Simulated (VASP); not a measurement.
Data:

```xyz
4
Lattice="-2.2189 3.2959 3.8695 2.2189 -3.2959 3.8695 2.2189 3.2959 -3.8695" Properties=species:S:1:pos:R:3 pbc="T T T"
Cs     0.0000     0.0000     1.9623
Cs     0.0000     0.0000     5.7767
O      0.0000     4.0685     0.0000
O      0.0000     2.5234     0.0000
```

Calculation: PBEsol GGA, VASP's PBE PAW potentials (set 64) (plane waves; VASP 6.6.1). Settings: 400 eV cut-off, 7×7×7 Γ-centred mesh, Gaussian smearing of 0.010 eV, potentials Cs_sv O.

At this cut-off the stress carries a Pulay error, which pulls relaxed volumes low.

Question: Which forces act on the atoms, in eV/Å?

Answer: 
```tsv
atom	Fx	Fy	Fz
Cs1	0.000	0.000	0.256
Cs2	0.000	0.000	-0.256
O3	0.000	-0.870	0.000
O4	0.000	0.870	0.000
```

Question: Give the stress tensor in GPa (positive for a compressed cell).

Answer: 
```
-4.59   0.00   0.00
 0.00  -5.23   0.00
 0.00   0.00  -5.01
```
The pressure is its mean diagonal, -4.94 GPa.

The structure comes from a computed database's Cs2O2 entry (Immm); how it stands against other phases isn't given here. The cell was not relaxed at this level.
